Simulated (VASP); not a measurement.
# LaMg (Pm-3m) in VASP: single point with PBEsol

Aim: the single point of LaMg with PBEsol.

Everything below comes from runs of VASP 6.6.1. Logs are shortened: lines on timing, memory, paths and dates and some standing lists are left out, and cuts for length are marked.

## 1. The cell of the first run

Symmetry: Pm-3m, No. 221, cubic system. The conventional cell has a = 3.911 Å, b = 3.911 Å, c = 3.911 Å, α = 90.00°, β = 90.00°, γ = 90.00°. La (site symmetry m-3m) has 8 Mg at 3.39 Å and 6 La at 3.91 Å within 4.5 Å. Mg (site symmetry m-3m) has 8 La at 3.39 Å and 6 Mg at 3.91 Å within 4.5 Å.

## 2. Single point, PBEsol

The input, POSCAR:

```
LaMg
1.0
    3.9113360000      0.0000000000      0.0000000000
    0.0000000000      3.9113360000      0.0000000000
    0.0000000000      0.0000000000      3.9113360000
La Mg
1 1
Direct
    0.5000000000      0.5000000000      0.5000000000
    0.0000000000      0.0000000000      0.0000000000
```

The input, INCAR.step1:

```
PREC = Accurate
ENCUT = 520
EDIFF = 1E-6
ISMEAR = -1
SIGMA = 0.0601
LREAL = False
LASPH = True
NELM = 200
ALGO = Normal
ISIF = 2
LWAVE = False
LCHARG = True
LMAXMIX = 6
GGA = PS
NBANDS = 14
GGA_COMPAT = False
NEDOS = 2001
LORBIT = 11
```

The input, KPOINTS.step1:

```
Automatic mesh
0
Gamma
  9 9 9
```

The input, INCAR.step2:

```
PREC = Accurate
ENCUT = 520
EDIFF = 1E-6
ISMEAR = -5
SIGMA = 0.0601
LREAL = False
LASPH = True
NELM = 200
ALGO = Normal
ISIF = 2
LWAVE = False
LCHARG = False
LMAXMIX = 6
GGA = PS
LORBIT = 11
NBANDS = 14
NEDOS = 1001
ICHARG = 11
GGA_COMPAT = False
```

The input, KPOINTS.step2:

```
Automatic mesh
0
Gamma
  14 14 14
```

Potentials or basis: VASP PAW PBE potentials, release 64 (La, Mg).

On the command line:

```bash
$ cat potpaw_PBE.64/La/POTCAR potpaw_PBE.64/Mg/POTCAR > POTCAR
$ cp INCAR.step1 INCAR
$ cp KPOINTS.step1 KPOINTS
$ mpirun -np 1 vasp_std > vasp.out
$ cp INCAR.step2 INCAR
$ cp KPOINTS.step2 KPOINTS
$ mpirun -np 1 vasp_std > vasp.out
```

OUTCAR:

```text
PREC = Accurate
   ENCUT = 520
   EDIFF = 1E-6
   ISMEAR = -5
   LREAL = False
   LASPH = True
   NELM = 200
   ISIF = 2
   GGA = PS
   LORBIT = 11
   ICHARG = 11

 ion  position               nearest neighbor table
   1  0.500  0.500  0.500-   2 3.39   2 3.39   2 3.39   2 3.39   2 3.39   2 3.39   2 3.39   2 3.39

   2  0.000  0.000  0.000-   1 3.39   1 3.39   1 3.39   1 3.39   1 3.39   1 3.39   1 3.39   1 3.39

  LATTYP: Found a simple cubic cell.
 ALAT       =     3.9113360000

  Lattice vectors:

 A1 = (   3.9113360000,   0.0000000000,   0.0000000000)
 A2 = (   0.0000000000,   3.9113360000,   0.0000000000)
 A3 = (   0.0000000000,   0.0000000000,   3.9113360000)

Analysis of symmetry for initial positions (statically):
=====================================================================
 Subroutine PRICEL returns:
 Original cell was already a primitive cell.

 Routine SETGRP: Setting up the symmetry group for a
 simple cubic supercell.

 Subroutine GETGRP returns: Found 48 space group operations
 (whereof 48 operations were pure point group operations)
 out of a pool of 48 trial point group operations.

The static configuration has the point symmetry O_h .

Analysis of symmetry for dynamics (positions and initial velocities):
=====================================================================
 Subroutine PRICEL returns:
 Original cell was already a primitive cell.

 Routine SETGRP: Setting up the symmetry group for a
 simple cubic supercell.

 Subroutine GETGRP returns: Found 48 space group operations
 (whereof 48 operations were pure point group operations)
 out of a pool of 48 trial point group operations.

The dynamic configuration has the point symmetry O_h .

 Subroutine INISYM returns: Found 48 space group operations
 (whereof 48 operations are pure point group operations),
 and found     1 'primitive' translations

----------------------------------------------------------------------------------------

                                     Primitive cell

  volume of cell :      59.8378

  direct lattice vectors                    reciprocal lattice vectors
     3.911336000  0.000000000  0.000000000     0.255667117  0.000000000  0.000000000
     0.000000000  3.911336000  0.000000000     0.000000000  0.255667117  0.000000000
     0.000000000  0.000000000  3.911336000     0.000000000  0.000000000  0.255667117

  length of vectors
     3.911336000  3.911336000  3.911336000     0.255667117  0.255667117  0.255667117

  position of ions in fractional coordinates (direct lattice)
     0.500000000  0.500000000  0.500000000
     0.000000000  0.000000000  0.000000000

  ion indices of the primitive-cell ions
   primitive index   ion index
                 1           1
                 2           2

----------------------------------------------------------------------------------------

 KPOINTS: Automatic mesh

Automatic generation of k-mesh.
 Grid dimensions read from file:
 generate k-points for:   14   14   14

 Generating k-lattice:

  Cartesian coordinates                     Fractional coordinates (reciprocal lattice)
     0.018261937  0.000000000  0.000000000     0.071428571  0.000000000  0.000000000
     0.000000000  0.018261937  0.000000000     0.000000000  0.071428571  0.000000000
     0.000000000  0.000000000  0.018261937     0.000000000  0.000000000  0.071428571

  Length of vectors
     0.018261937  0.018261937  0.018261937

  Shift w.r.t. Gamma in fractional coordinates (k-lattice)
     0.000000000  0.000000000  0.000000000

 TETIRR: Found   1360 inequivalent tetrahedra from    16464

 Subroutine IBZKPT returns following result:
 ===========================================

 Found    120 irreducible k-points:

 Following reciprocal coordinates:
            Coordinates               Weight
  0.000000  0.000000  0.000000      1.000000
  0.071429  0.000000  0.000000      6.000000
  0.142857  0.000000  0.000000      6.000000
  0.214286  0.000000  0.000000      6.000000
  0.285714  0.000000  0.000000      6.000000
  0.357143  0.000000  0.000000      6.000000
[... 16 lines left out ...]
  0.285714  0.214286  0.000000     24.000000
  0.357143  0.214286  0.000000     24.000000
 [... further k-points ...]
   k-points           NKPTS =    120   k-points in BZ     NKDIM =    120   number of bands    NBANDS=     14
   number of dos      NEDOS =   1001   number of ions     NIONS =      2
   total plane-waves  NPLWV =  27000
   dimension x,y,z NGX =    30 NGY =   30 NGZ =   30
   dimension x,y,z NGXF=    60 NGYF=   60 NGZF=   60
   ions per type =               1   1
   NGX,Y,Z   is equivalent  to a cutoff of  12.75, 12.75, 12.75 a.u.
   NGXF,Y,Z  is equivalent  to a cutoff of  25.50, 25.50, 25.50 a.u.
 SYSTEM =  unknown system
   PREC   = accura    normal or accurate (medium, high low for compatibility)
   ISTART =      0    job   : 0-new  1-cont  2-samecut
   ICHARG =     11    charge: 1-file 2-atom 10-const
   ISPIN  =      1    spin polarized calculation?
   LNONCOLLINEAR =      F non collinear calculations
   LSORBIT =      F    spin-orbit coupling
   LASPH  =      T    aspherical Exc in radial PAW
   ENCUT  =  520.0 eV  38.22 Ry    6.18 a.u.   7.27  7.27  7.27*2*pi/ulx,y,z
   NELM   =    200;   NELMIN=  2; NELMDL=  0     # of ELM steps
   EDIFF  = 0.1E-05   stopping-criterion for ELM
   LREAL  =      F    real-space projection
   EDIFFG = 0.1E-04   stopping-criterion for IOM
   NSW    =      0    number of steps for IOM
   IBRION =     -1    ionic relax: 0-MD 1-quasi-New 2-CG
   NFREE  =      0    steps in history (QN), initial steepest desc. (CG)
   ISIF   =      2    stress and relaxation
   ISYM   =      2    0-nonsym 1-usesym 2-fastsym
   POTIM  = 0.5000    time-step for ionic-motion
   TEBEG  =    0.0;   TEEND  =   0.0 temperature during run
   PSTRESS=    0.0 pullay stress
   NELECT =      13.0000    total number of electrons
   NUPDOWN=      -1.0000    fix difference up-down
   EMIN   =  10.00;   EMAX   =-10.00  energy-range for DOS
   EFERMI =   0.00;   METHOD = LEGACY
   ISMEAR =    -5;   SIGMA  =   0.06  broadening in eV -4-tet -1-fermi 0-gaus
   EFERMI_NEDOS =   21; number of points for ismear=-14 and -15
   IALGO  =     38    algorithm
   IMIX   =      4    mixing-type and parameters
     AMIX     =   0.40;   BMIX     =  1.00
     AMIX_MAG =   1.60;   BMIX_MAG =  1.00
  volume/ion in A,a.u.               =      29.92       201.90
  Fermi-wavevector in a.u.,A,eV,Ry     =   0.984156  1.859786 13.178113  0.968564
  Thomas-Fermi vector in A             =   2.115368
   LORBIT       =     11    0 simple, 1 ext, 2 COOP (PROOUT), +10 PAW based schemes
   GGA     = PS    functional components
   LHFCALC =     F    Hartree Fock is set to
   AEXX    =    0.0000 exact exchange contribution
   IVDW    =     0    specifies the selected vdW correction
   LEPSILON=     F    determine dielectric tensor
   LRPA    =     F    only Hartree local field effects (RPA)
 non-spin polarized calculation
 Fermi weights with tetrahedron method with Bloechl corrections
  energy-cutoff  :      520.00
  volume of cell :       59.84
 maximum number of plane-waves:      1640
 NGX is ok and might be reduce to    30

 number of electron      13.0000002 magnetization

 Free energy of the ion-electron system (eV)
  ---------------------------------------------------
  ext. energy  EPLUGINS =         0.00000000
  ---------------------------------------------------
  free energy    TOTEN  =        -7.25733192 eV

  energy without entropy =       -7.25733192  energy(sigma->0) =       -7.25733192

 E-fermi :   5.6513     XC(G=0):  -9.2651

 val. band max:        5.6499972029   @ k =   0.5000   0.5000   0.0714
 cond. band min:       5.6409761363   @ k =   0.3571   0.0000   0.0000
 fundamental gap:     -0.0090210665
 Fermi energy:         5.6512750746

 k-point     1 :       0.0000    0.0000    0.0000
  band No.  band energies     occupation
      1     -27.1281      2.00000
      2     -10.5682      2.00000
      3     -10.5682      2.00000
      4     -10.5682      2.00000
      5       0.8080      2.00000
      6       5.0416      2.00000
      7       5.0416      2.00000
      8       7.4549      0.00000
      9       7.4549      0.00000
     10       7.4549      0.00000
     11       7.5400      0.00000
     12       7.5400      0.00000
     13       7.5400      0.00000
     14       7.7360      0.00000

 k-point     2 :       0.0714    0.0000    0.0000
  band No.  band energies     occupation
      1     -27.1261      2.00000
      2     -10.5987      2.00000
      3     -10.5655      2.00000
      4     -10.5655      2.00000
      5       0.8821      2.00000
      6       5.0709      2.00000
      7       5.0863      2.00000
      8       7.4228      0.00000
      9       7.4495      0.00000
     10       7.4495      0.00000
     11       7.5295      0.00000
     12       7.5399      0.00000
     13       7.5399      0.00000
     14       7.7309      0.00000
[... 343 lines left out ...]
      1     -27.0872      2.00000
      2     -10.8982      2.00000
      3     -10.7565      2.00000
      4     -10.5143      2.00000
      5       2.3331      2.00000
      6       4.9827      2.00000
      7       5.8315     -0.07397
      8       6.6533      0.00000
      9       7.3180      0.00000
     10       7.3235      0.00000
     11       7.4120      0.00000
     12       7.5495      0.00000
     13       7.6591      0.00000
     14       7.6802      0.00000

 k-point    24 :       0.3571    0.2143    0.0000
  band No.  band energies     occupation
      1     -27.0790      2.00000
      2     -11.0058      2.00000
      3     -10.7426      2.00000
      4     -10.5035      2.00000
      5       2.7251      2.00000
      6       4.6274      2.00000
      7       5.9740     -0.01168
      8       6.6478      0.00000
      9       7.2497      0.00000
     10       7.3521      0.00000
     11       7.4255      0.00000
     12       7.5588      0.00000
     13       7.6529      0.00000
     14       7.7126      0.00000

 [... further k-points ...]

------------------------ aborting loop because EDIFF is reached ----------------------------------------

  FORCE on cell =-STRESS in cart. coord.  units (eV):
  Direction    XX          YY          ZZ          XY          YZ          ZX
  --------------------------------------------------------------------------------------
  -------------------------------------------------------------------------------------
  Total       -0.0907440     -0.0907440     -0.0907440     -0.0000000     -0.0000000     -0.0000000
  in kB       -2.4297021     -2.4297021     -2.4297021     -0.0000000     -0.0000000     -0.0000000
  external PRESSURE =      -2.4297021 kB  Pullay stress =       0.0000000 kB

 VOLUME and BASIS-vectors are now :
 -----------------------------------------------------------------------------
  energy-cutoff  :      520.00
  volume of cell :       59.84
      direct lattice vectors                 reciprocal lattice vectors
     3.911336000  0.000000000  0.000000000     0.255667117  0.000000000  0.000000000
     0.000000000  3.911336000  0.000000000     0.000000000  0.255667117  0.000000000
     0.000000000  0.000000000  3.911336000     0.000000000  0.000000000  0.255667117

 POSITION                                       TOTAL-FORCE (eV/Angst)
 -----------------------------------------------------------------------------------
      1.95567      1.95567      1.95567         0.000000      0.000000      0.000000
      0.00000      0.00000      0.00000         0.000000      0.000000      0.000000
 -----------------------------------------------------------------------------------
    total drift:                                0.000000      0.000000     -0.000000

  FREE ENERGIE OF THE ION-ELECTRON SYSTEM (eV)
  ---------------------------------------------------
  free  energy   TOTEN  =        -7.2573319175 eV

  energy  without entropy=       -7.2573319175  energy(sigma->0) =       -7.25733192

 total charge

# of ion       s       p       d       f       tot
--------------------------------------------------
    1        2.072   5.570   0.835   0.070   8.548
    2        0.245   0.123   0.011   0.000   0.379
--------------------------------------------------
tot          2.317   5.694   0.845   0.070   8.926
```

Run time: 3.2 min. Hardware: 1 thread of Intel Xeon 8259CL, shared host; peak memory 0.24 GiB.

Results:

```yaml
Valence_electrons_inside_the_program's_atomic_spheres: La 8.55; Mg 0.38
```

Caveat: the PAW data sets were made with another functional, which shifts forces and pressure a little; spin-orbit coupling is left out, which moves the levels of the heavy elements.
